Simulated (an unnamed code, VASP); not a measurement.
TeP2: VASP beside the unnamed code

File INCAR:

```
SYSTEM = TeP2
  ALGO = Normal
  EDIFF = 1E-6
  EDIFFG = -0.04
  ENCUT = 600
  GGA = PE
  IBRION = 2
  ISIF = 3
  ISMEAR = 0
  LASPH = .True.
  LCHARG = .False.
  LREAL = .False.
  LWAVE = .False.
  NELM = 100
  NSW = 90
  PREC = Accurate
  SIGMA = 0.1
```

File KPOINTS:

```
k-points
0
Gamma
  3 3 6
  0 0 0
```

File POSCAR:

```
TeP2
1.0
    6.7945640000      0.0000000000      0.0000000000
   -3.3972820000      5.8842650300      0.0000000000
    0.0000000000      0.0000000000      3.2645805400
Te P
1 2
Direct
    0.0000000000      0.0000000000      0.7087425200
    0.3333333300      0.6666666700      0.3324389600
    0.6666666700      0.3333333300      0.3324389600
```

Input for the unnamed code:

```yaml
crystal:
  lattice:
    - [6.794564, 0.0, 0.0]
    - [-3.397282, 5.88426503, 0.0]
    - [0.0, 0.0, 3.26458054]
  atoms:
    - { symbol: Te, position: [0.0, 0.0, 0.70874252] }
    - { symbol: P, position: [0.33333333, 0.66666667, 0.33243896] }
    - { symbol: P, position: [0.66666667, 0.33333333, 0.33243896] }
basis:
  ecutwfc: 420
kpoints:
  mp_grid: { grid: [3, 3, 6] }
hamiltonian:
  xc: pbe
scf:
  occupations: { method: gaussian, width: 0.1 }
  lower_state_search: "off"
output:
  forces: true
  stress: true
  eigenvalues: true
relax:
  adjacent_minimum: "off"
  f_tol: 0.04
  max_steps: 70
  cell: { stress_tol: 0.4 }
```

Alike in both runs: task relaxation of cell and atoms; functional PBE; k mesh 3 × 3 × 6; occupations gaussian, width 0.1 eV; no spin polarisation.

```csv
,VASP,unnamed code
version,VASP 6.6.1,unnamed code
potentials or method,"VASP PAW PBE potentials, release 64 (Te, P)","scalar-relativistic, plane waves, PAW"
plane-wave cutoff (eV),600,420
valence electrons in the cell,16,26
```

|  | VASP | unnamed code | unnamed code less VASP |
| --- | --- | --- | --- |
| gap on the k mesh at the Fermi level, each at its own relaxed structure (eV) | none | none | - |
| relaxed volume (Å³/atom) | 20.28 | 20.27 | -0.005 |
| relaxed cell length with the largest relative difference (Å) | 2.859 | 2.861 | +0.0019 |
| energy change over the relaxation (meV/atom) | -1585 | -1582 | +3.4 |

A gap of «none» marks a metal or a gap that the smearing closes. The two sets of potentials don't hold the same shells in valence.

Caveats: the volume moved by over 15 % (VASP). Spin-orbit coupling is left out, which matters for the levels of Te.

Time and hardware:

|  | VASP | unnamed code |
| --- | --- | --- |
| wall time | not given | 56 s |
| run on | 1 core | 1 thread |
| processor | Intel Xeon Platinum 8559C (Emerald Rapids) | Intel Xeon Platinum 8488C (Sapphire Rapids) |
| launch command | `mpirun -np 1 vasp_std > vasp.out` | `dft run input.yaml --threads 1 --pin off --max-ram 2048MiB --backend cpu --events-out ev --progress --plain --runs-dir out` |

Each time is that of a single run on a host shared with other jobs, which can slow it. The unnamed code's time covers its whole relaxation, of 14 steps. The unnamed code was a development build. These times show the scale of the cost.
